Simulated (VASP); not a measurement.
# CeGa2Os2 (I4/mmm) in VASP: single point with r2SCAN

Aim: the single point of CeGa2Os2 with r2SCAN.

Program: VASP 6.6.1. These are calculated values, not measurements. Logs are shortened: lines on timing, memory, paths and dates and some standing lists are left out, and cuts for length are marked.

## (1) Starting point

Symmetry: I4/mmm, No. 139, tetragonal system. The conventional cell has a = 4.303 Å, b = 4.303 Å, c = 10.177 Å, α = 90.00°, β = 90.00°, γ = 90.00°. Os (site symmetry -4m2) has 4 Ga at 2.50 Å as nearest neighbours. Ga (site symmetry 4mm) has 4 Os at 2.50 Å and 1 Ga at 2.54 Å as nearest neighbours. Ce (site symmetry 4/mmm) has 8 Ga at 3.30 Å and 8 Os at 3.33 Å as nearest neighbours.

The cell was built by a generator and needn't be a form met in nature.

## (2) Single point, r2SCAN

Contents of POSCAR:

```
CeGa2Os2
1.0
    0.0000000000      4.3031139100      0.0000000000
    4.3031139100      0.0000000000      0.0000000000
    2.1515564500      2.1515564500     -5.0883363200
Os Ga Ce
2 2 1
Direct
    0.7500000000      0.2500000000      0.5000000000
    0.2500000000      0.7500000000      0.5000000000
    0.3750000000      0.3750000000      0.2500000000
    0.6250000000      0.6250000000      0.7500000000
    0.0000000000      0.0000000000      0.0000000000
```

Contents of INCAR.step1:

```
SYSTEM = CeGa2Os2
  PREC = Accurate
  ENCUT = 520
  ISMEAR = -5
  SIGMA = 0.0378
  LREAL = .FALSE.
  LASPH = .TRUE.
  NELM = 100
  LMAXMIX = 6
  GGA = PE
  ALGO = Normal
  EDIFF = 1E-4
  LWAVE = .TRUE.
  LCHARG = .FALSE.
```

Contents of INCAR.step2:

```
SYSTEM = CeGa2Os2
  PREC = Accurate
  ENCUT = 520
  EDIFF = 1E-6
  ISMEAR = 1
  SIGMA = 0.0378
  LREAL = .FALSE.
  LASPH = .TRUE.
  NELM = 100
  ALGO = Normal
  ISIF = 2
  LWAVE = .FALSE.
  LCHARG = .FALSE.
  LMAXMIX = 6
  METAGGA = R2SCAN
  LMIXTAU = .TRUE.
  LORBIT = 11
  ISTART = 1
```

Contents of KPOINTS:

```
regular mesh
0
G
  6 6 6
  0 0 0
```

Potentials or basis: VASP PAW PBE potentials, release 64 (Os, Ga_d, Ce).

Started as:

```bash
$ cat potpaw_PBE.64/Os/POTCAR potpaw_PBE.64/Ga_d/POTCAR potpaw_PBE.64/Ce/POTCAR > POTCAR
$ cp INCAR.step1 INCAR
$ mpirun -np 1 vasp_std > vasp.out
$ cp INCAR.step2 INCAR
$ mpirun -np 1 vasp_std > vasp.out
```

OUTCAR:

```text
SYSTEM = CeGa2Os2
   PREC = Accurate
   ENCUT = 520
   EDIFF = 1E-6
   ISMEAR = 1
   LREAL = .FALSE.
   LASPH = .TRUE.
   NELM = 100
   ISIF = 2
   METAGGA = R2SCAN
   LORBIT = 11
   ISTART = 1

 ion  position               nearest neighbor table
   1  0.750  0.250  0.500-   3 2.50   4 2.50   3 2.50   4 2.50   2 3.04   2 3.04   2 3.04   2 3.04

   2  0.250  0.750  0.500-   3 2.50   4 2.50   3 2.50   4 2.50   1 3.04   1 3.04   1 3.04   1 3.04

   3  0.375  0.375  0.250-   1 2.50   2 2.50   2 2.50   1 2.50   4 2.54
   4  0.625  0.625  0.750-   1 2.50   2 2.50   2 2.50   1 2.50   3 2.54
   5  0.000  0.000  0.000-

  LATTYP: Found a body centered tetragonal cell.
 ALAT       =     4.3031139100
 C/A-ratio  =     2.3649554376

  Lattice vectors:

 A1 = (  -2.1515564500,   2.1515574600,   5.0883363200)
 A2 = (   2.1515574600,  -2.1515564500,   5.0883363200)
 A3 = (   2.1515564500,   2.1515564500,  -5.0883363200)

Analysis of symmetry for initial positions (statically):
=====================================================================
 Subroutine PRICEL returns:
 Original cell was already a primitive cell.

 Routine SETGRP: Setting up the symmetry group for a
 body centered tetragonal supercell.

 Subroutine GETGRP returns: Found 16 space group operations
 (whereof 16 operations were pure point group operations)
 out of a pool of 16 trial point group operations.

The static configuration has the point symmetry D_4h.

Analysis of symmetry for dynamics (positions and initial velocities):
=====================================================================
 Subroutine PRICEL returns:
 Original cell was already a primitive cell.

 Routine SETGRP: Setting up the symmetry group for a
 body centered tetragonal supercell.

 Subroutine GETGRP returns: Found 16 space group operations
 (whereof 16 operations were pure point group operations)
 out of a pool of 16 trial point group operations.

The dynamic configuration has the point symmetry D_4h.

 Subroutine INISYM returns: Found 16 space group operations
 (whereof 16 operations are pure point group operations),
 and found     1 'primitive' translations

----------------------------------------------------------------------------------------

                                     Primitive cell

  volume of cell :      94.2197

  direct lattice vectors                    reciprocal lattice vectors
     0.000000000  4.303113910  0.000000000     0.000000000  0.232389851  0.098263922
     4.303113910  0.000000000  0.000000000     0.232389851  0.000000000  0.098263922
     2.151556450  2.151556450 -5.088336320     0.000000000  0.000000000 -0.196527890

  length of vectors
     4.303113910  4.303113910  5.928706167     0.252311001  0.252311001  0.196527890

  position of ions in fractional coordinates (direct lattice)
     0.750000000  0.250000000  0.500000000
     0.250000000  0.750000000  0.500000000
     0.375000000  0.375000000  0.250000000
     0.625000000  0.625000000  0.750000000
     0.000000000  0.000000000  0.000000000

  ion indices of the primitive-cell ions
   primitive index   ion index
                 1           1
                 2           2
                 3           3
                 4           4
                 5           5

----------------------------------------------------------------------------------------

 KPOINTS: regular mesh

Automatic generation of k-mesh.
 Grid dimensions read from file:
 generate k-points for:    6    6    6

 Generating k-lattice:

  Cartesian coordinates                     Fractional coordinates (reciprocal lattice)
     0.000000000  0.038731642  0.016377320     0.166666667  0.000000000  0.000000000
     0.038731642  0.000000000  0.016377320     0.000000000  0.166666667  0.000000000
     0.000000000  0.000000000 -0.032754648     0.000000000  0.000000000  0.166666667

  Length of vectors
     0.042051833  0.042051833  0.032754648

  Shift w.r.t. Gamma in fractional coordinates (k-lattice)
     0.000000000  0.000000000  0.000000000

 Subroutine IBZKPT returns following result:
 ===========================================

 Found     30 irreducible k-points:

 Following reciprocal coordinates:
            Coordinates               Weight
  0.000000  0.000000  0.000000      1.000000
  0.166667  0.000000 -0.000000      8.000000
  0.333333  0.000000  0.000000      8.000000
  0.500000  0.000000  0.000000      4.000000
  0.166667  0.166667 -0.000000      8.000000
  0.333333  0.166667  0.000000     16.000000
[... 16 lines left out ...]
 -0.333333 -0.333333  0.166667      4.000000
 -0.166667 -0.333333  0.166667     16.000000
 [... further k-points ...]
   k-points           NKPTS =     30   k-points in BZ     NKDIM =     30   number of bands    NBANDS=     32
   number of dos      NEDOS =    301   number of ions     NIONS =      5
   total plane-waves  NPLWV =  49152
   dimension x,y,z NGX =    32 NGY =   32 NGZ =   48
   dimension x,y,z NGXF=    64 NGYF=   64 NGZF=   96
   ions per type =               2   2   1
   NGX,Y,Z   is equivalent  to a cutoff of  12.36, 12.36, 13.46 a.u.
   NGXF,Y,Z  is equivalent  to a cutoff of  24.73, 24.73, 26.92 a.u.
 SYSTEM =  CeGa2Os2
   PREC   = accura    normal or accurate (medium, high low for compatibility)
   ISTART =      1    job   : 0-new  1-cont  2-samecut
   ICHARG =      0    charge: 1-file 2-atom 10-const
   ISPIN  =      1    spin polarized calculation?
   LNONCOLLINEAR =      F non collinear calculations
   LSORBIT =      F    spin-orbit coupling
   LASPH  =      T    aspherical Exc in radial PAW
   ENCUT  =  520.0 eV  38.22 Ry    6.18 a.u.   8.00  8.00 11.02*2*pi/ulx,y,z
   NELM   =    100;   NELMIN=  2; NELMDL=  0     # of ELM steps
   EDIFF  = 0.1E-05   stopping-criterion for ELM
   LREAL  =      F    real-space projection
   EDIFFG = 0.1E-04   stopping-criterion for IOM
   NSW    =      0    number of steps for IOM
   IBRION =     -1    ionic relax: 0-MD 1-quasi-New 2-CG
   NFREE  =      0    steps in history (QN), initial steepest desc. (CG)
   ISIF   =      2    stress and relaxation
   ISYM   =      2    0-nonsym 1-usesym 2-fastsym
   POTIM  = 0.5000    time-step for ionic-motion
   TEBEG  =    0.0;   TEEND  =   0.0 temperature during run
   PSTRESS=    0.0 pullay stress
   NELECT =      54.0000    total number of electrons
   NUPDOWN=      -1.0000    fix difference up-down
   EMIN   =  10.00;   EMAX   =-10.00  energy-range for DOS
   EFERMI =   0.00;   METHOD = LEGACY
   ISMEAR =     1;   SIGMA  =   0.04  broadening in eV -4-tet -1-fermi 0-gaus
   EFERMI_NEDOS =   21; number of points for ismear=-14 and -15
   IALGO  =     38    algorithm
   IMIX   =      4    mixing-type and parameters
     AMIX     =   0.40;   BMIX     =  1.00
     AMIX_MAG =   1.60;   BMIX_MAG =  1.00
  volume/ion in A,a.u.               =      18.84       127.17
  Fermi-wavevector in a.u.,A,eV,Ry     =   1.359854  2.569751 25.159929  1.849203
  Thomas-Fermi vector in A             =   2.486566
   LORBIT       =     11    0 simple, 1 ext, 2 COOP (PROOUT), +10 PAW based schemes
   METAGGA = R2SCAN    functional components
   LHFCALC =     F    Hartree Fock is set to
   AEXX    =    0.0000 exact exchange contribution
   IVDW    =     0    specifies the selected vdW correction
   LEPSILON=     F    determine dielectric tensor
   LRPA    =     F    only Hartree local field effects (RPA)
 non-spin polarized calculation
 Methfessel and Paxton  Order N= 1 SIGMA  =   0.04
  energy-cutoff  :      520.00
  volume of cell :       94.22
 maximum number of plane-waves:      2554
   NGX = 17   NGY = 17   NGZ = 23

 number of electron      53.9999993 magnetization

 Free energy of the ion-electron system (eV)
  ---------------------------------------------------
  ext. energy  EPLUGINS =         0.00000000
  ---------------------------------------------------
  free energy    TOTEN  =      -160.86605570 eV

  energy without entropy =     -160.86464921  energy(sigma->0) =     -160.86558687

 E-fermi :   6.8994     XC(G=0): -12.8977

 val. band max:        6.8924295696   @ k =   0.3333   0.0000   0.0000
 cond. band min:       6.9035088013   @ k =  -0.3333   0.0000   0.1667
 fundamental gap:      0.0110792316
 Fermi energy:         6.8993677498

 k-point     1 :       0.0000    0.0000    0.0000
  band No.  band energies     occupation
      1     -29.0570      2.00000
      2     -11.3425      2.00000
      3     -11.3425      2.00000
      4     -11.1992      2.00000
      5      -7.8193      2.00000
      6      -7.7107      2.00000
[... 24 lines left out ...]
     31       7.4094     -0.00000
     32       7.4308     -0.00000

 k-point     2 :       0.1667    0.0000   -0.0000
  band No.  band energies     occupation
      1     -29.0543      2.00000
      2     -11.4012      2.00000
      3     -11.3380      2.00000
      4     -11.1974      2.00000
      5      -7.8194      2.00000
      6      -7.7209      2.00000
[... 24 lines left out ...]
     31       7.3547     -0.00000
     32       7.4397     -0.00000
[... 733 lines left out ...]
     31       7.2577     -0.00000
     32       7.3894     -0.00000

 k-point    24 :      -0.1667   -0.3333    0.1667
  band No.  band energies     occupation
      1     -29.0461      2.00000
      2     -11.4989      2.00000
      3     -11.3778      2.00000
      4     -11.2046      2.00000
      5      -7.8201      2.00000
      6      -7.7430      2.00000
[... 24 lines left out ...]
     31       7.3190     -0.00000
     32       7.4835     -0.00000

 [... further k-points ...]

------------------------ aborting loop because EDIFF is reached ----------------------------------------

  FORCE on cell =-STRESS in cart. coord.  units (eV):
  Direction    XX          YY          ZZ          XY          YZ          ZX
  --------------------------------------------------------------------------------------
  -------------------------------------------------------------------------------------
  Total       -3.3525905     -3.3525905     -4.2362276     -0.0000000     -0.0000004     -0.0000004
  in kB      -57.0098101    -57.0098101    -72.0357977     -0.0000000     -0.0000071     -0.0000071
  external PRESSURE =     -62.0184727 kB  Pullay stress =       0.0000000 kB

 VOLUME and BASIS-vectors are now :
 -----------------------------------------------------------------------------
  energy-cutoff  :      520.00
  volume of cell :       94.22
      direct lattice vectors                 reciprocal lattice vectors
     0.000000000  4.303113910  0.000000000     0.000000000  0.232389851  0.098263922
     4.303113910  0.000000000  0.000000000     0.232389851  0.000000000  0.098263922
     2.151556450  2.151556450 -5.088336320     0.000000000  0.000000000 -0.196527890

 POSITION                                       TOTAL-FORCE (eV/Angst)
 -----------------------------------------------------------------------------------
      2.15156      4.30311     -2.54417         0.000000      0.000000      0.000000
      4.30311      2.15156     -2.54417        -0.000000     -0.000000      0.000000
      2.15156      2.15156     -1.27208        -0.000000     -0.000000     -0.155342
      4.30311      4.30311     -3.81625         0.000000      0.000000      0.155342
      0.00000      0.00000      0.00000         0.000000     -0.000000      0.000000
 -----------------------------------------------------------------------------------
    total drift:                               -0.000000     -0.000000     -0.000000

  FREE ENERGIE OF THE ION-ELECTRON SYSTEM (eV)
  ---------------------------------------------------
  free  energy   TOTEN  =      -160.8660556982 eV

  energy  without entropy=     -160.8646492093  energy(sigma->0) =     -160.86558687

 total charge

# of ion       s       p       d       f       tot
--------------------------------------------------
    1        0.588   0.508   6.108   0.000   7.203
    2        0.588   0.508   6.108   0.000   7.203
    3        0.886   0.976  10.024   0.000  11.886
    4        0.886   0.976  10.024   0.000  11.886
    5        2.087   5.753   0.753   0.944   9.536
--------------------------------------------------
tot          5.034   8.721  33.016   0.944  47.715
```

Run time: 8.3 min. Hardware: 1 thread of Intel Xeon Platinum 8488C (Sapphire Rapids), shared host; peak memory 0.31 GiB.

What came out:

- Free energy: -160.8661 eV
- Pressure: -6.2 GPa
- Largest force: 0.155 eV/Å
- Band gap on the k mesh: none (metal or under the smearing width)
- Valence electrons inside the program's atomic spheres: Os 7.20; Ga 11.89; Ce 9.54

Forces in eV/Å, atoms in the order of the input:
```
Os   0.000  0.000  0.000
Os   0.000  0.000  0.000
Ga   0.000  0.000 -0.155
Ga   0.000  0.000  0.155
Ce   0.000  0.000  0.000
```

Stress tensor (GPa, compression positive):
```
-5.70  0.00  0.00
 0.00 -5.70  0.00
 0.00  0.00 -7.20
```

Levels at points of the mesh, in eV from the Fermi level:
| k point | band 24 | band 25 | band 26 | band 27 | band 28 | band 29 | band 30 | band 31 |
| --- | --- | --- | --- | --- | --- | --- | --- | --- |
| (0.00, 0.00, 0.00) | -0.81 | -0.25 | -0.25 | -0.09 | -0.06 | 0.13 | 0.13 | 0.51 |
| (0.50, 0.00, 0.00) | -1.54 | -1.18 | -1.13 | -0.69 | -0.01 | 0.18 | 0.31 | 0.42 |
| (0.50, 0.50, 0.00) | -1.28 | -1.16 | -0.55 | -0.18 | -0.04 | 0.09 | 0.29 | 0.32 |
| (0.00, 0.00, 0.50) | -1.42 | 0.10 | 0.10 | 0.21 | 0.42 | 0.42 | 0.58 | 0.71 |

Caveat: the PAW data sets were made with another functional, which shifts forces and pressure a little; without U or exact exchange the f levels are misplaced, which can close gaps and shift moments and volumes.
